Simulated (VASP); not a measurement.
All values below come from PBEsol GGA, VASP's PBE PAW potentials (set 64) (plane waves; VASP).

Input for VASP

**POSCAR**
```
KZnF3
1.0
  4.0474200000   0.0000000000   0.0000000000
  0.0000000000   5.7239160000   0.0000000000
  0.0000000000   0.0000000000  21.1549000000
K Zn F
3 3 9
Cart
  0.0064111133   2.6952203269   8.4059206699
  0.0046788175   5.5378372148  11.2885719635
  0.0014368341   2.6519246263  14.2051134069
  2.0237788061   5.5360799725   8.4148268828
  2.0271867338   2.6955523140  11.2998263703
  2.0377059784   5.5321705379  14.1707366944
  1.9917191923   1.2277971537   6.9970254848
  2.0242361646   4.0631446683   7.0206766630
 -0.0127615153   5.5310028591   8.3775096392
  1.9959689833   4.1043969309   9.8914812126
  2.0300604020   1.2243856998   9.8521330986
  0.0188771669   2.6622677425  11.2671208949
  2.0050311567   1.2103334860  12.7199124975
  2.0425062185   4.0741517587  12.7297495260
  0.0165579952   5.5468237629  14.1680288672
```

**KPOINTS**
```
Automatic mesh
0
Gamma
2 2 1
0 0 0
```

INCAR:
```
SYSTEM = KZnF3
LMAXMIX = 4
SIGMA = 0.2   ! width (eV)
LASPH = .TRUE.   ! aspherical one-centre terms
LWAVE = .FALSE.
EDIFF = 1E-6
PREC = Accurate
ALGO = Normal   ! blocked Davidson
NELM = 100
GGA = PS   ! PBEsol
LCHARG = .FALSE.
ISMEAR = 1   ! Methfessel-Paxton
LREAL = Auto   ! projection in real space or not
ISIF = 2
ENCUT = 320   ! plane-wave cut-off (eV)
```

POTCAR, in this order: K_sv Zn F (PBE.64 set). Program: vasp_std.

The cell is an unrelaxed polar slab of perovskite KZnF3, with only F on one face and K, Zn and F on the other. It holds a wide vacuum, so values per volume refer to the whole cell. Gaps are read on the run's mesh, which can miss a band edge.

### Question
What does the run give for the energy per atom (σ→0), largest force, band gap (on the k-mesh)?

### Answer

| Item | Value |
|---|---|
| energy per atom (σ→0) | -3.940 eV/atom |
| band gap (on the k-mesh) | none (metal, semimetal or under 0.01 eV) |
| largest force | 2.521 eV/Å |

**OSZICAR**
```
...
DAV:  24    -0.590989321012E+02   -0.29978E-03   -0.10243E-04   741   0.621E-02    0.522E-02
DAV:  25    -0.590990956257E+02   -0.16352E-03   -0.20309E-05   696   0.271E-02    0.279E-02
DAV:  26    -0.590992302871E+02   -0.13466E-03   -0.17313E-05   640   0.329E-02    0.108E-02
DAV:  27    -0.590993647009E+02   -0.13441E-03   -0.10086E-05   640   0.241E-02    0.200E-02
DAV:  28    -0.590993750388E+02   -0.10338E-04   -0.68965E-06   488   0.243E-02    0.189E-02
DAV:  29    -0.590993850006E+02   -0.99619E-05   -0.29779E-06   488   0.994E-03    0.179E-02
DAV:  30    -0.590993843750E+02    0.62568E-06   -0.11802E-06   424   0.930E-03
   1 F= -.59099384E+02 E0= -.59099521E+02  d E =0.410076E-03
```

The missing gap belongs to this polar slab: bulk KZnF3 is an insulator. The cutoff of 320 eV is low for a fluoride, so the energy and forces are not converged to the digits shown.
